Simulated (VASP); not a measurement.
## B3Ru7 with r2SCAN: from relaxation to properties

What structure does B3Ru7 take at this level, and what are its properties? The steps: full relaxation (r2SCAN), single point with fields (r2SCAN), bands along the symmetry lines (r2SCAN), density of states (r2SCAN), electric field gradients (r2SCAN), volume scan with r2SCAN, fit for r2SCAN and ionic relaxation at fixed cell (r2SCAN), changed input. The start is a cell from a database of measured crystal structures.

Main program and level: VASP 6.6.1; r2SCAN; plane waves and PAW (B, Ru_pv).

Most raw output is cut from this account.

### 1. The starting structure

Before any relaxation, the start is as follows. The structure is hexagonal, space group P6_3mc (No. 186). The conventional cell has a = 7.467 Å, b = 7.467 Å, c = 4.710 Å, α = 90.00°, β = 90.00°, γ = 120.00°. Nearest to B lie 6 Ru at 2.15 to 2.20 Å. Ru has 3 B at 2.20 Å nearest. Nearest to Ru lie 2 B at 2.15 Å. Nearest to Ru lie 3 B at 2.15 to 2.16 Å. Farther neighbours are not listed.

### 2. Full relaxation (r2SCAN)

The start need not lie at this functional's minimum. ISIF = 3 frees volume, shape and positions, and EDIFFG sets the threshold on forces and stress at which the search stops. r2SCAN adds the kinetic-energy density, costs more than a GGA and is run with LASPH.

INCAR reads:

```
SYSTEM = B3Ru7
PREC = Accurate
ENCUT = 420
EDIFF = 1E-06
NELM = 100
ISMEAR = 1
SIGMA = 0.2
LREAL = .FALSE.
ALGO = Normal
METAGGA = R2SCAN
LASPH = .TRUE.
NBANDS = 132
LORBIT = 11
LWAVE = .FALSE.
LCHARG = .FALSE.
KPAR = 4
NCORE = 2
IBRION = 2
NSW = 60
ISIF = 3
EDIFFG = -0.01
```

POSCAR reads:

```
B3Ru7
1.0
    7.4670000000      0.0000000000      0.0000000000
   -3.7335000000      6.4666116901      0.0000000000
    0.0000000000      0.0000000000      4.7100000000
B Ru
6 14
Direct
    0.8130000000      0.1870000000      0.3300000000
    0.6260000000      0.8130000000      0.8300000000
    0.8130000000      0.6260000000      0.3300000000
    0.1870000000      0.8130000000      0.8300000000
    0.3740000000      0.1870000000      0.3300000000
    0.1870000000      0.3740000000      0.8300000000
    0.3333333333      0.6666666667      0.0680000000
    0.6666666667      0.3333333333      0.5680000000
    0.5437000000      0.4563000000      0.0680000000
    0.0874000000      0.5437000000      0.5680000000
    0.5437000000      0.0874000000      0.0680000000
    0.4563000000      0.5437000000      0.5680000000
    0.9126000000      0.4563000000      0.0680000000
    0.4563000000      0.9126000000      0.5680000000
    0.1219000000      0.8781000000      0.2500000000
    0.2438000000      0.1219000000      0.7500000000
    0.1219000000      0.2438000000      0.2500000000
    0.8781000000      0.1219000000      0.7500000000
    0.7562000000      0.8781000000      0.2500000000
    0.8781000000      0.7562000000      0.7500000000
```

KPOINTS reads:

```
Automatic mesh
0
Gamma
3 3 4
0 0 0
```

The projector-augmented-wave data sets are B and Ru_pv (PBE family, release 64).

Started as:

```bash
$ mpirun -np 8 vasp_std
```

Elapsed: 11 min, on 8 MPI ranks of Intel Xeon Platinum 8559C (Emerald Rapids), shared host; peak memory 2.1 GiB; 90 min of CPU time.

The k-mesh is coarse for a metal. The PAW data sets were made with PBE, which is usual practice but a small mismatch for other functionals. The run keeps the 12 symmetry operations of its start, so it cannot find a distortion of lower symmetry.

The steps of the relaxation:

| step | energy less that of the first step (eV) | largest force (eV/Å) | pressure (GPa) | volume (Å³) |
| --- | --- | --- | --- | --- |
| 1 | 0.0000 | 0.4146 | -0.61 | 227.43 |
| 2 | -0.0459 | 0.1810 | 1.66 | 226.01 |
| 3 | -0.0472 | 0.1530 | 1.33 | 226.20 |
| 4 | -0.0489 | 0.1059 | -2.20 | 228.70 |
| 5 | -0.0573 | 0.1180 | -0.55 | 227.50 |
| 6 | -0.0639 | 0.0764 | -0.02 | 227.17 |
| 7 | -0.0639 | 0.0668 | 0.12 | 227.09 |
| 8 | -0.0640 | 0.0698 | 0.09 | 227.11 |
| 9 | -0.0657 | 0.0281 | -0.08 | 227.22 |
| 10 | -0.0660 | 0.0285 | -0.17 | 227.29 |
| 11 | -0.0660 | 0.0086 | 0.38 | 226.93 |
| 12 | -0.0662 | 0.0196 | 0.09 | 227.12 |
| 13 | -0.0663 | 0.0066 | 0.01 | 227.19 |

| conventional cell, symmetrised | before | after | change |
| --- | --- | --- | --- |
| a (Å) | 7.467 | 7.467 | +0.0 % |
| b (Å) | 7.467 | 7.467 | +0.0 % |
| c (Å) | 4.710 | 4.704 | -0.1 % |
| volume (Å³/atom) | 11.37 | 11.36 | -0.1 % |

The atoms that moved most (Å, as changes of fractional coordinates times the final cell):

| atom | dx | dy | dz | length |
| --- | --- | --- | --- | --- |
| B2 | -0.024 | -0.014 | 0.011 | 0.029 |
| B5 | 0.024 | 0.014 | 0.011 | 0.029 |
| B1 | -0.024 | 0.014 | 0.011 | 0.029 |
| B4 | 0.024 | -0.014 | 0.011 | 0.029 |
| B3 | 0.000 | -0.027 | 0.011 | 0.029 |
| B6 | 0.000 | 0.027 | 0.011 | 0.029 |
| Ru19 | -0.003 | -0.002 | -0.027 | 0.028 |
| Ru16 | 0.003 | 0.002 | -0.027 | 0.028 |

The relaxed structure:

```xyz
20
Lattice="7.4675 0.0000 0.0000 -3.7337 6.4670 0.0000 0.0000 0.0000 4.7045" Properties=species:S:1:pos:R:3 pbc="T T T"
B     5.3492    1.2230    1.5634
B     1.6155    5.2441    3.9156
B     3.7337    4.0211    1.5634
B    -1.6155    5.2441    3.9156
B     2.1183    1.2230    1.5634
B     0.0000    2.4460    3.9156
Ru    0.0000    4.3114    0.3390
Ru    3.7337    2.1557    2.6912
Ru    2.3505    2.9543    0.3299
Ru   -1.3832    3.5128    2.6821
Ru    3.7337    0.5585    0.3299
Ru    1.3832    3.5128    2.6821
Ru    5.1169    2.9543    0.3299
Ru    0.0000    5.9085    2.6821
Ru   -2.3650    5.6768    1.1489
Ru    1.3687    0.7902    3.5011
Ru    0.0000    1.5805    1.1489
Ru    6.0988    0.7902    3.5011
Ru    2.3650    5.6768    1.1489
Ru    3.7337    4.8866    3.5011
```

This step gave:

```
electrons                       : 214
bands                           : 132
irreducible k points            : 9
symmetry operations             : 12
free energy (TOTEN)             : -402.8277 eV
energy at zero smearing         : -402.8232 eV
Fermi energy                    : 12.12 eV
pressure                        : 0.01354 GPa
metallic                        : yes
SCF cycles over all ionic steps : 118
```

It ends with a largest force of 0.007 eV/Å and a pressure of 0.01 GPa. The volume lies -0.1 % from that of the database's start, which holds the thermal and zero-point expansion of its experiment.

### 3. Single point with fields (r2SCAN)

A single point on the relaxed cell gives a clean self-consistent state, with density, ELF and potential written out.

Changes to INCAR since step 2:

```diff
@@ -14,8 +14,6 @@
 LWAVE = .FALSE.
-LCHARG = .FALSE.
-KPAR = 4
+LCHARG = .TRUE.
 NCORE = 2
-IBRION = 2
-NSW = 60
-ISIF = 3
-EDIFFG = -0.01
+ISIF = 2
+LELF = .TRUE.
+LVHAR = .TRUE.
```

POSCAR reads:

```
B3Ru7
1.0
    7.4674789481      0.0000000000      0.0000000000
   -3.7337394741      6.4670264713      0.0000000000
    0.0000000000      0.0000000000      4.7044714096
B Ru
6 14
Direct
    0.8108905491      0.1891094509      0.3323208039
    0.6217810981      0.8108905491      0.8323208039
    0.8108905491      0.6217810981      0.3323208039
    0.1891094509      0.8108905491      0.8323208039
    0.3782189019      0.1891094509      0.3323208039
    0.1891094509      0.3782189019      0.8323208039
    0.3333333333      0.6666666667      0.0720559847
    0.6666666667      0.3333333333      0.5720559847
    0.5431807102      0.4568192898      0.0701229320
    0.0863614203      0.5431807102      0.5701229320
    0.5431807102      0.0863614203      0.0701229320
    0.4568192898      0.5431807102      0.5701229320
    0.9136385797      0.4568192898      0.0701229320
    0.4568192898      0.9136385797      0.5701229320
    0.1221944504      0.8778055496      0.2442042692
    0.2443889008      0.1221944504      0.7442042692
    0.1221944504      0.2443889008      0.2442042692
    0.8778055496      0.1221944504      0.7442042692
    0.7556110992      0.8778055496      0.2442042692
    0.8778055496      0.7556110992      0.7442042692
```

KPOINTS is that of step 2.

Started as:

```bash
$ mpirun -np 8 vasp_std
```

Run time: 72 s. Hardware: 8 MPI ranks; peak memory 1.3 GiB.

This step gave:

```
electronic steps        : 16
free energy (TOTEN)     : -402.8269 eV
energy at zero smearing : -402.8225 eV
pressure                : 7.09e-4 GPa
```

Valence electrons inside each PAW sphere by angular momentum. Sphere charges, by row:

| atom | s (e) | p (e) | d (e) | tot (e) |
| --- | --- | --- | --- | --- |
| B1 | 0.731 | 1.129 | 0 | 1.859 |
| B2 | 0.731 | 1.129 | 0 | 1.859 |
| B3 | 0.731 | 1.129 | 0 | 1.859 |
| B4 | 0.731 | 1.129 | 0 | 1.859 |
| B5 | 0.731 | 1.129 | 0 | 1.859 |
| B6 | 0.731 | 1.129 | 0 | 1.859 |
| Ru7 | 0.371 | 6.331 | 6.037 | 12.74 |
| Ru8 | 0.371 | 6.331 | 6.037 | 12.74 |
| Ru9 | 0.374 | 6.328 | 6.031 | 12.73 |
| Ru10 | 0.374 | 6.328 | 6.031 | 12.73 |
| Ru11 | 0.374 | 6.328 | 6.031 | 12.73 |
| Ru12 | 0.374 | 6.328 | 6.031 | 12.73 |
| Ru13 | 0.374 | 6.328 | 6.031 | 12.73 |
| Ru14 | 0.374 | 6.328 | 6.031 | 12.73 |
| Ru15 | 0.361 | 6.322 | 6.038 | 12.72 |
| Ru16 | 0.361 | 6.322 | 6.038 | 12.72 |
| Ru17 | 0.361 | 6.322 | 6.038 | 12.72 |
| Ru18 | 0.361 | 6.322 | 6.038 | 12.72 |
| Ru19 | 0.361 | 6.322 | 6.038 | 12.72 |
| Ru20 | 0.361 | 6.322 | 6.038 | 12.72 |

ELF in the ab plane at fractional z = 0.070, with atoms of Ru within 0.2 Å of it. It is the smooth field of the valence electrons, not physical close to the nuclei.

Ten even steps from '_' (0.03) to '@' (0.43), each cell a mean:
```
++==++++++==++====##%%**==++++==++++====++
==++**##**++**++++++++++********##**====++
++**##%%%%%%##**********%%%%%%%%##**++++++
++**##%%@@@@**++****++##@@@@%%##**++++**++
==++**%%@@##**%%@@%%++##@@%%**++==++++++++
==++##%%****@@++##@@++##%%**++++++++++++++
++++****++@@--__++%%++****++++++********++
====++++##@@::--%%**++++======++####**++==
##++****##@@%%@@##**++**####++++####++**##
@@****++++####++****##@@%%@@##++##++##%%%%
@@**++**++**++++++##@@::::%%##****####..--
%%==**%%@@@@%%++==@@++__++%%******@@--__**
++++##@@@@%%##++++@@####%%**++++**@@####%%
++++**%%%%**++++++##%%%%**++**++**%%%%##++
++++##%%**==++++==++++**********++++++++++
==**####++==++******##**++++++**##******++
++******++++++**####++##@@%%**++####**++++
++++++++++++++****++##%%##@@##++##**++++++
====++++++++++**++####..::%%**++**++++++++
==++++**++++++++++@@++__**%%++++++++++**++
++++++++++==++++++@@%%%%%%++++++==++++++++
```
Columns run along a (7.5 Å), rows up along b (7.5 Å). Atoms in or near the plane, at fractional coordinates: Ru at (0.33, 0.67), Ru at (0.54, 0.46), Ru at (0.54, 0.09), Ru at (0.91, 0.46).

Electrostatic potential energy in the ab plane at fractional z = 0.070, with atoms of Ru within 0.2 Å of it. With pseudopotentials it is smooth inside the atoms' cores, unlike the true potential.

Ten even steps from '_' (-65 eV) to '@' (1 eV), each cell a mean:
```
@@@@%%####@@@@@@%%++++**%%@@@@%%####%%@@@@
@@%%**++##@@@@@@@@%%%%@@@@@@%%**++**%%@@@@
@@**++++##@@@@@@@@@@@@@@@@@@##++++##@@@@@@
%%****##@@@@@@%%####@@@@@@%%##**##%%@@@@@@
@@%%%%@@@@@@##==--==##@@@@@@%%%%@@@@@@@@@@
@@@@@@@@@@**::__..--##@@@@@@@@@@@@@@@@@@@@
@@@@@@@@##--______==%%@@@@@@@@@@@@@@@@@@@@
%%@@@@@@**..____::**@@@@@@%%@@@@@@@@@@@@%%
++##@@@@++::::--**@@@@##++++##@@@@@@%%**++
--**@@@@##++**##@@@@++::..::++@@@@%%++::..
--##@@@@@@@@@@@@@@**::____::**@@@@++..____
++%%@@@@@@@@@@@@%%--______==%%@@##::____..
%%@@@@@@@@@@@@@@##--....--##@@@@**::....==
@@@@%%%%%%@@@@@@##++==++##@@@@@@##====++%%
@@%%****##@@@@@@@@%%%%%%@@@@@@@@%%%%%%@@@@
@@##++++##@@@@@@@@@@@@@@%%%%%%@@@@@@@@@@@@
%%**++##%%@@@@@@@@@@%%**====**@@@@@@@@@@@@
%%##%%@@@@@@@@@@@@%%==....::++@@@@@@@@@@@@
@@@@@@@@@@@@@@@@@@++..____::**@@@@@@@@@@@@
@@@@@@@@@@@@@@@@%%--____..==%%@@@@@@@@@@@@
@@@@@@@@@@@@@@@@##--....==##@@@@@@@@@@@@@@
```
Columns run along a (7.5 Å; values clipped at the 3rd and 97th percentile), rows up along b (7.5 Å). Atoms in or near the plane, at fractional coordinates: Ru at (0.33, 0.67), Ru at (0.54, 0.46), Ru at (0.54, 0.09), Ru at (0.91, 0.46).

Valence density in the ab plane at fractional z = 0.070, with atoms of Ru within 0.2 Å of it. It is the smooth field of the valence electrons, not physical close to the nuclei.

Ten even steps from '0' (0.2 e/Å³) to '9' (7.8 e/Å³), each cell a mean:
```
000000000111000000000
001100000000000110000
001100000000000110000
001000000000000100000
000000023100000000000
000001477300000000000
000003897200000000000
000015884100000000000
100014531000110000011
300001100014641000256
300000000159951001698
100000000289730004897
000000000366300014762
000000000122000002210
001100000000000000000
001100000000000000000
001000000001220000000
000000000025741000000
000000000169941000000
000000000389720000000
000000000365200000000
```
Columns run along a (7.5 Å), rows up along b (7.5 Å). Atoms in or near the plane, at fractional coordinates: Ru at (0.33, 0.67), Ru at (0.54, 0.46), Ru at (0.54, 0.09), Ru at (0.91, 0.46).

In this run the pressure is 0.00 GPa, small enough to go on.

### 4. Bands along the symmetry lines (r2SCAN)

The mesh alone shows little of the dispersion and can miss band extrema, so KPOINTS_OPT adds a path through the symmetry points after the self-consistent cycle.

INCAR reads:

```
SYSTEM = B3Ru7
PREC = Accurate
ENCUT = 420
EDIFF = 1E-06
NELM = 100
ISMEAR = 1
SIGMA = 0.2
LREAL = .FALSE.
ALGO = Normal
METAGGA = R2SCAN
LASPH = .TRUE.
NBANDS = 156
LORBIT = 11
LWAVE = .FALSE.
LCHARG = .FALSE.
KPAR = 4
NCORE = 2
```

POSCAR is that of step 3.

KPOINTS is that of step 3.

KPOINTS_OPT reads:

```
Line mode
12
Line-mode
Reciprocal
  0.00000000   0.00000000   0.00000000 GAMMA
  0.50000000   0.00000000   0.00000000 M

  0.50000000   0.00000000   0.00000000 M
  0.33333333   0.33333333   0.00000000 K

  0.33333333   0.33333333   0.00000000 K
  0.00000000   0.00000000   0.00000000 GAMMA

  0.00000000   0.00000000   0.00000000 GAMMA
  0.00000000   0.00000000   0.50000000 A

  0.00000000   0.00000000   0.50000000 A
  0.50000000   0.00000000   0.50000000 L

  0.50000000   0.00000000   0.50000000 L
  0.33333333   0.33333333   0.50000000 H

  0.33333333   0.33333333   0.50000000 H
  0.00000000   0.00000000   0.50000000 A

  0.50000000   0.00000000   0.50000000 L
  0.50000000   0.00000000   0.00000000 M

  0.33333333   0.33333333   0.00000000 K
  0.33333333   0.33333333   0.50000000 H
```

Started as:

```bash
$ mpirun -np 8 vasp_std
```

The job ended after 11 min (8 MPI ranks; peak memory 3.2 GiB).

Spin-orbit coupling is off here; it would split degenerate levels.

This step gave:

* bands: 156
* pressure: 0.002329 GPa

Electronic bands along the path, in eV, zero at the Fermi level; # counts the bands kept:

| point | #57 | #58 | #59 | #60 | #61 | #62 | #63 | #64 |
| --- | --- | --- | --- | --- | --- | --- | --- | --- |
| Γ | -0.69 | -0.62 | -0.62 | -0.55 | 0.22 | 0.30 | 0.30 | 0.34 |
| 0.45 of the way | -0.76 | -0.61 | -0.46 | -0.41 | -0.25 | 0.14 | 0.27 | 0.28 |
| M | -0.65 | -0.49 | -0.31 | -0.21 | 0.07 | 0.10 | 0.18 | 0.18 |
| 0.45 of the way | -0.61 | -0.42 | -0.36 | -0.16 | -0.07 | 0.18 | 0.21 | 0.33 |
| K | -0.53 | -0.53 | -0.41 | -0.17 | 0.09 | 0.09 | 0.33 | 0.40 |
| 0.45 of the way | -0.67 | -0.58 | -0.30 | -0.30 | -0.19 | -0.04 | 0.28 | 0.30 |
| Γ | -0.69 | -0.62 | -0.62 | -0.55 | 0.22 | 0.30 | 0.30 | 0.34 |
| 0.45 of the way | -0.66 | -0.46 | -0.32 | -0.16 | -0.13 | -0.13 | 0.08 | 0.08 |
| A | -0.39 | -0.39 | 0.25 | 0.25 | 0.25 | 0.25 | 0.74 | 0.74 |
| 0.45 of the way | -0.40 | -0.40 | 0.08 | 0.08 | 0.19 | 0.19 | 0.38 | 0.38 |
| L | -0.64 | -0.64 | -0.33 | -0.33 | 0.16 | 0.16 | 0.16 | 0.16 |
| 0.55 of the way | -0.64 | -0.64 | -0.33 | -0.33 | 0.04 | 0.04 | 0.16 | 0.16 |
| H | -0.62 | -0.62 | -0.34 | -0.34 | -0.06 | -0.06 | 0.03 | 0.03 |
| 0.45 of the way | -0.46 | -0.46 | -0.05 | -0.05 | 0.18 | 0.18 | 0.30 | 0.30 |
| A | -0.39 | -0.39 | 0.25 | 0.25 | 0.25 | 0.25 | 0.74 | 0.74 |
| jump to L | -0.64 | -0.64 | -0.33 | -0.33 | 0.16 | 0.16 | 0.16 | 0.16 |
| 0.45 of the way | -0.64 | -0.49 | -0.27 | -0.18 | -0.06 | 0.03 | 0.14 | 0.26 |
| M | -0.65 | -0.49 | -0.31 | -0.21 | 0.07 | 0.10 | 0.18 | 0.18 |
| jump to K | -0.53 | -0.53 | -0.41 | -0.17 | 0.09 | 0.09 | 0.33 | 0.40 |
| 0.45 of the way | -0.45 | -0.34 | -0.34 | -0.05 | 0.01 | 0.04 | 0.04 | 0.14 |
| H | -0.62 | -0.62 | -0.34 | -0.34 | -0.06 | -0.06 | 0.03 | 0.03 |

Of the projections kept (B, Ru), the largest for each band there; the rest of the weight can lie on other orbitals:

| point | #57 | #58 | #59 | #60 | #61 | #62 | #63 | #64 |
| --- | --- | --- | --- | --- | --- | --- | --- | --- |
| Γ | Ru 0.93 | Ru 0.95 | Ru 0.95 | Ru 0.98 | Ru 0.96 | Ru 0.97 | Ru 0.97 | Ru 0.97 |
| M | Ru 0.99 | Ru 0.98 | Ru 0.96 | Ru 0.99 | Ru 0.98 | Ru 0.99 | Ru 0.98 | Ru 0.98 |
| K | Ru 0.98 | Ru 0.98 | Ru 0.98 | Ru 0.95 | Ru 0.99 | Ru 0.99 | Ru 0.99 | Ru 0.98 |
| Γ | Ru 0.93 | Ru 0.95 | Ru 0.95 | Ru 0.98 | Ru 0.96 | Ru 0.97 | Ru 0.97 | Ru 0.97 |
| A | Ru 0.96 | Ru 0.96 | Ru 0.97 | Ru 0.97 | Ru 0.97 | Ru 0.97 | Ru 1.00 | Ru 1.00 |
| L | Ru 0.97 | Ru 0.97 | Ru 0.98 | Ru 0.98 | Ru 0.98 | Ru 0.98 | Ru 0.97 | Ru 0.97 |

There is no gap at this level.

(Continued in part 2 of 2.)

[Lines on the potential files, build, host, timing and source positions are cut from VASP's logs without a mark.]

[Logs are printed without paths, hosts, clocks, repeated set-up lines and the standing remarks that a program may print on its own settings, such as how far it seeks lower states.]

[Hosts, paths, dates, database ids (printed as entryN), source tags and the programs' standing remarks are cut or masked in the printed files.]

[A measured line is paired with the nearest computed mode of its activity, which favours agreement.]

[In band tables of VASP the shares of atoms and orbitals are scaled to a sum of 1 inside the atoms' spheres.]
